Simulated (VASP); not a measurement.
# TmAl2 (P6/mmm) in VASP: a series of runs

TmAl2 is run at these levels: PBEsol; tasks: single point.

Everything below comes from runs of VASP 6.6.1. Logs are shortened: lines on timing, memory, paths and dates and some standing lists are left out, and cuts for length are marked.

**1. The cell of the first run**

Symmetry: P6/mmm, No. 191, hexagonal system. The conventional cell has a = 4.570 Å, b = 4.570 Å, c = 3.334 Å, α = 90.00°, β = 90.00°, γ = 120.00°. Tm (site symmetry 6/mmm) has 12 Al at 3.12 Å and 2 Tm at 3.33 Å within 4.1 Å. Al (site symmetry -6m2) has 5 Al at 2.64 to 3.33 Å and 6 Tm at 3.12 Å within 3.5 Å.

**2. Single point, PBEsol, collinear spin, ferromagnetic start**

File INCAR:

```
PREC = Accurate ; ENCUT = 520
EDIFF = 1E-6 ; ISMEAR = 0
SIGMA = 0.05 ; LREAL = False
LASPH = True ; NELM = 150
ALGO = Normal ; ISIF = 2
LWAVE = False ; LCHARG = False
ISPIN = 2 ; MAGMOM = 1.47 0 0
LORBIT = 11 ; LMAXMIX = 6
GGA = PS ; NBANDS = 26
```

File KPOINTS:

```
regular mesh
0
Gamma
  10 10 8
```

File POSCAR:

```
TmAl2
1.0
    4.5697417697      0.0000000000      0.0000000000
   -2.2848708848      3.9575124613      0.0000000000
    0.0000000000      0.0000000000      3.3342692803
Tm Al
1 2
Direct
    0.0000000000      0.0000000000      0.0000000000
    0.3333333333      0.6666666667      0.5000000000
    0.6666666667      0.3333333333      0.5000000000
```

Potentials or basis: VASP PAW PBE potentials, release 64 (Tm, Al).

Run with:

```sh
$ cat potpaw_PBE.64/Tm/POTCAR potpaw_PBE.64/Al/POTCAR > POTCAR
$ mpirun -np 1 vasp_std > vasp.out
```

OUTCAR:

```text
PREC = Accurate
   ENCUT = 520
   EDIFF = 1E-6
   ISMEAR = 0
   LREAL = False
   LASPH = True
   NELM = 150
   ISIF = 2
   ISPIN = 2
   LORBIT = 11
   GGA = PS

 ion  position               nearest neighbor table
   1  0.000  0.000  0.000-   2 3.12   3 3.12   2 3.12   3 3.12   2 3.12   2 3.12   3 3.12   3 3.12
                             3 3.12   3 3.12   2 3.12   2 3.12
   2  0.333  0.667  0.500-   3 2.64   3 2.64   3 2.64   1 3.12   1 3.12   1 3.12   1 3.12   1 3.12
                             1 3.12
   3  0.667  0.333  0.500-   2 2.64   2 2.64   2 2.64   1 3.12   1 3.12   1 3.12   1 3.12   1 3.12
                             1 3.12

  LATTYP: Found a hexagonal cell.
 ALAT       =     4.5697417697
 C/A-ratio  =     0.7296406336

  Lattice vectors:

 A1 = (   4.5697417697,   0.0000000000,   0.0000000000)
 A2 = (  -2.2848708848,   3.9575124613,   0.0000000000)
 A3 = (   0.0000000000,   0.0000000000,   3.3342692803)

Analysis of symmetry for initial positions (statically):
=====================================================================
 Subroutine PRICEL returns:
 Original cell was already a primitive cell.

 Routine SETGRP: Setting up the symmetry group for a
 hexagonal supercell.

 Subroutine GETGRP returns: Found 24 space group operations
 (whereof 24 operations were pure point group operations)
 out of a pool of 24 trial point group operations.

The static configuration has the point symmetry D_6h.

Analysis of symmetry for dynamics (positions and initial velocities):
=====================================================================
 Subroutine PRICEL returns:
 Original cell was already a primitive cell.

 Routine SETGRP: Setting up the symmetry group for a
 hexagonal supercell.

 Subroutine GETGRP returns: Found 24 space group operations
 (whereof 24 operations were pure point group operations)
 out of a pool of 24 trial point group operations.

The dynamic configuration has the point symmetry D_6h.

Analysis of structural, dynamic, and magnetic symmetry:
=====================================================================
 Subroutine PRICEL returns:
 Original cell was already a primitive cell.

 Routine SETGRP: Setting up the symmetry group for a
 hexagonal supercell.

 Subroutine GETGRP returns: Found 24 space group operations
 (whereof 24 operations were pure point group operations)
 out of a pool of 24 trial point group operations.

The overall configuration has the point symmetry D_6h.

 Subroutine INISYM returns: Found 24 space group operations
 (whereof 24 operations are pure point group operations),
 and found     1 'primitive' translations

----------------------------------------------------------------------------------------

                                     Primitive cell

  volume of cell :      60.2996

  direct lattice vectors                    reciprocal lattice vectors
     4.569741770  0.000000000  0.000000000     0.218830746  0.126341990  0.000000000
    -2.284870885  3.957512461  0.000000000     0.000000000  0.252683980  0.000000000
     0.000000000  0.000000000  3.334269280     0.000000000  0.000000000  0.299915788

  length of vectors
     4.569741770  4.569741770  3.334269280     0.252683980  0.252683980  0.299915788

  position of ions in fractional coordinates (direct lattice)
     0.000000000  0.000000000  0.000000000
     0.333333333  0.666666667  0.500000000
     0.666666667  0.333333333  0.500000000

  ion indices of the primitive-cell ions
   primitive index   ion index
                 1           1
                 2           2
                 3           3

----------------------------------------------------------------------------------------

 KPOINTS: regular mesh

Automatic generation of k-mesh.
 Grid dimensions read from file:
 generate k-points for:   10   10    8

 Generating k-lattice:

  Cartesian coordinates                     Fractional coordinates (reciprocal lattice)
     0.021883075  0.012634199  0.000000000     0.100000000  0.000000000  0.000000000
     0.000000000  0.025268398  0.000000000     0.000000000  0.100000000  0.000000000
     0.000000000  0.000000000  0.037489474     0.000000000  0.000000000  0.125000000

  Length of vectors
     0.025268398  0.025268398  0.037489474

  Shift w.r.t. Gamma in fractional coordinates (k-lattice)
     0.000000000  0.000000000  0.000000000

 Subroutine IBZKPT returns following result:
 ===========================================

 Found     70 irreducible k-points:

 Following reciprocal coordinates:
            Coordinates               Weight
  0.000000  0.000000  0.000000      1.000000
  0.100000 -0.000000  0.000000      6.000000
  0.200000 -0.000000  0.000000      6.000000
  0.300000 -0.000000  0.000000      6.000000
  0.400000  0.000000  0.000000      6.000000
  0.500000 -0.000000  0.000000      3.000000
[... 16 lines left out ...]
  0.300000  0.100000  0.125000     24.000000
  0.400000  0.100000  0.125000     24.000000
 [... further k-points ...]
   k-points           NKPTS =     70   k-points in BZ     NKDIM =     70   number of bands    NBANDS=     26
   number of dos      NEDOS =    301   number of ions     NIONS =      3
   total plane-waves  NPLWV =  36288
   dimension x,y,z NGX =    36 NGY =   36 NGZ =   28
   dimension x,y,z NGXF=    72 NGYF=   72 NGZF=   56
   ions per type =               1   2
   NGX,Y,Z   is equivalent  to a cutoff of  13.10, 13.10, 13.96 a.u.
   NGXF,Y,Z  is equivalent  to a cutoff of  26.19, 26.19, 27.92 a.u.
 SYSTEM =  unknown system
   PREC   = accura    normal or accurate (medium, high low for compatibility)
   ISTART =      0    job   : 0-new  1-cont  2-samecut
   ICHARG =      2    charge: 1-file 2-atom 10-const
   ISPIN  =      2    spin polarized calculation?
   LNONCOLLINEAR =      F non collinear calculations
   LSORBIT =      F    spin-orbit coupling
   LASPH  =      T    aspherical Exc in radial PAW
   ENCUT  =  520.0 eV  38.22 Ry    6.18 a.u.   8.50  8.50  6.20*2*pi/ulx,y,z
   NELM   =    150;   NELMIN=  2; NELMDL= -5     # of ELM steps
   EDIFF  = 0.1E-05   stopping-criterion for ELM
   LREAL  =      F    real-space projection
   EDIFFG = 0.1E-04   stopping-criterion for IOM
   NSW    =      0    number of steps for IOM
   IBRION =     -1    ionic relax: 0-MD 1-quasi-New 2-CG
   NFREE  =      0    steps in history (QN), initial steepest desc. (CG)
   ISIF   =      2    stress and relaxation
   ISYM   =      2    0-nonsym 1-usesym 2-fastsym
   POTIM  = 0.5000    time-step for ionic-motion
   TEBEG  =    0.0;   TEEND  =   0.0 temperature during run
   PSTRESS=    0.0 pullay stress
   NELECT =      29.0000    total number of electrons
   NUPDOWN=      -1.0000    fix difference up-down
   EMIN   =  10.00;   EMAX   =-10.00  energy-range for DOS
   EFERMI =   0.00;   METHOD = LEGACY
   ISMEAR =     0;   SIGMA  =   0.05  broadening in eV -4-tet -1-fermi 0-gaus
   EFERMI_NEDOS =   21; number of points for ismear=-14 and -15
   IALGO  =     38    algorithm
   IMIX   =      4    mixing-type and parameters
     AMIX     =   0.40;   BMIX     =  1.00
     AMIX_MAG =   1.60;   BMIX_MAG =  1.00
  volume/ion in A,a.u.               =      20.10       135.64
  Fermi-wavevector in a.u.,A,eV,Ry     =   1.282634  2.423826 22.383611  1.645149
  Thomas-Fermi vector in A             =   2.414934
   LORBIT       =     11    0 simple, 1 ext, 2 COOP (PROOUT), +10 PAW based schemes
   GGA     = PS    functional components
   LHFCALC =     F    Hartree Fock is set to
   AEXX    =    0.0000 exact exchange contribution
   IVDW    =     0    specifies the selected vdW correction
   LEPSILON=     F    determine dielectric tensor
   LRPA    =     F    only Hartree local field effects (RPA)
 spin polarized calculation
 Gauss-broadening in eV      SIGMA  =   0.05
  energy-cutoff  :      520.00
  volume of cell :       60.30
 maximum number of plane-waves:      1650
 NGX is ok and might be reduce to    36
   NGX = 17   NGY = 17   NGZ = 13

 number of electron      28.9999996 magnetization       1.3215648

 Free energy of the ion-electron system (eV)
  ---------------------------------------------------
  ext. energy  EPLUGINS =         0.00000000
  ---------------------------------------------------
  free energy    TOTEN  =       -13.78171405 eV

  energy without entropy =      -13.76093954  energy(sigma->0) =      -13.77132679

 E-fermi :   5.0176     XC(G=0): -10.5577

 val. band max:        5.0170308127   @ k =   0.5000  -0.0000   0.1250
 cond. band min:       5.0182315189   @ k =   0.4000   0.1000   0.2500
 fundamental gap:      0.0012007063
 Fermi energy:         5.0176079627

 spin component 1

 k-point     1 :       0.0000    0.0000    0.0000
  band No.  band energies     occupation
      1     -45.1002      1.00000
      2     -18.3110      1.00000
      3     -18.3110      1.00000
      4     -18.0359      1.00000
      5      -3.7757      1.00000
      6       3.1636      1.00000
[... 18 lines left out ...]
     25      15.3620      0.00000
     26      15.7138      0.00000
[... 644 lines left out ...]
      4     -18.1153      1.00000
      5      -1.4903      1.00000
      6      -0.5448      1.00000
[... 18 lines left out ...]
     25      14.4208      0.00000
     26      15.6089      0.00000

 [... further k-points ...]

 spin component 2

 k-point     1 :       0.0000    0.0000    0.0000
  band No.  band energies     occupation
      1     -44.5180      1.00000
      2     -17.9165      1.00000
      3     -17.9165      1.00000
      4     -17.6237      1.00000
      5      -3.7803      1.00000
      6       3.1720      1.00000
[... 18 lines left out ...]
     25      15.3421      0.00000
     26      15.8329      0.00000
[... 644 lines left out ...]
      4     -17.7064      1.00000
      5      -1.4859      1.00000
      6      -0.5435      1.00000
[... 18 lines left out ...]
     25      14.4751      0.00000
     26      15.6474      0.00000

 [... further k-points ...]
[... 5 lines left out ...]
  --------------------------------------------------------------------------------------
  -------------------------------------------------------------------------------------
  Total       -0.0842217     -0.0842217      0.0679914     -0.0000000      0.0000000      0.0000000
  in kB       -2.2377925     -2.2377925      1.8065503     -0.0000000      0.0000000      0.0000000
  external PRESSURE =      -0.8896782 kB  Pullay stress =       0.0000000 kB

 VOLUME and BASIS-vectors are now :
 -----------------------------------------------------------------------------
  energy-cutoff  :      520.00
  volume of cell :       60.30
      direct lattice vectors                 reciprocal lattice vectors
     4.569741770  0.000000000  0.000000000     0.218830746  0.126341990  0.000000000
    -2.284870885  3.957512461  0.000000000     0.000000000  0.252683980  0.000000000
     0.000000000  0.000000000  3.334269280     0.000000000  0.000000000  0.299915788

 POSITION                                       TOTAL-FORCE (eV/Angst)
 -----------------------------------------------------------------------------------
      0.00000      0.00000      0.00000        -0.000000      0.000000      0.000000
     -0.00000      2.63834      1.66713        -0.000000     -0.000000     -0.000000
      2.28487      1.31917      1.66713         0.000000      0.000000      0.000000
 -----------------------------------------------------------------------------------
    total drift:                               -0.000000     -0.000000      0.000000

  FREE ENERGIE OF THE ION-ELECTRON SYSTEM (eV)
  ---------------------------------------------------
  free  energy   TOTEN  =       -13.7817140490 eV

  energy  without entropy=      -13.7609395355  energy(sigma->0) =      -13.77132679

 total charge

# of ion       s       p       d       f       tot
--------------------------------------------------
    1        2.147   5.990   0.541  12.423  21.102
    2        0.425   0.386   0.000   0.000   0.811
    3        0.425   0.386   0.000   0.000   0.811
--------------------------------------------------
tot          2.997   6.763   0.541  12.423  22.724

 magnetization (x)

# of ion       s       p       d       f       tot
--------------------------------------------------
    1        0.003  -0.014   0.007   1.349   1.345
    2       -0.002  -0.002   0.000   0.000  -0.003
    3       -0.002  -0.002   0.000   0.000  -0.003
--------------------------------------------------
tot         -0.001  -0.017   0.007   1.349   1.338
```

Wall time 7.3 min (1 thread of AMD EPYC 9R45 (Zen 5), shared host); peak memory 0.32 GiB.

Results:

```
Free energy                                           : -13.7817 eV
Pressure                                              : -0.1 GPa
Net moment                                            : 1.32 μB per cell
Site moments                                          : Tm +1.34; Al -0.00 μB
Valence electrons inside the program's atomic spheres : Tm 21.10; Al 0.81
```

Levels at points of the mesh, in eV from the Fermi level:
Spin up:
| k point | band 13 | band 14 | band 15 | band 16 | band 17 | band 18 |
| --- | --- | --- | --- | --- | --- | --- |
| (0.00, 0.00, 0.00) | -1.07 | -1.07 | 0.20 | 0.40 | 2.30 | 2.30 |
| (0.50, 0.00, 0.00) | -1.07 | -1.06 | -0.92 | 2.79 | 2.81 | 2.81 |
| (0.00, 0.00, 0.50) | -1.08 | -0.11 | -0.11 | 1.06 | 1.06 | 1.53 |
| (0.50, 0.00, 0.50) | -1.19 | -1.12 | -1.11 | -1.04 | 2.61 | 3.12 |
Spin down:
```
           k point  band 11  band 12  band 13  band 14  band 15  band 16
(0.00, 0.00, 0.00)    -0.26    -0.26    -0.18    -0.18     0.27     0.81
(0.50, 0.00, 0.00)    -0.27    -0.25    -0.15    -0.03     0.00     2.84
(0.00, 0.00, 0.50)    -0.11    -0.11    -0.11     0.02     0.02     1.19
(0.50, 0.00, 0.50)    -0.39    -0.32    -0.28     0.01     0.01     0.06
```

Caveat: the magnetic or orbital state may not be the lowest; the PAW data sets were made with another functional, which shifts forces and pressure a little; spin-orbit coupling is left out, which moves the levels of the heavy elements; without U or exact exchange the f levels are misplaced, which can shift volumes.

(Continued in part 2 of 2.)
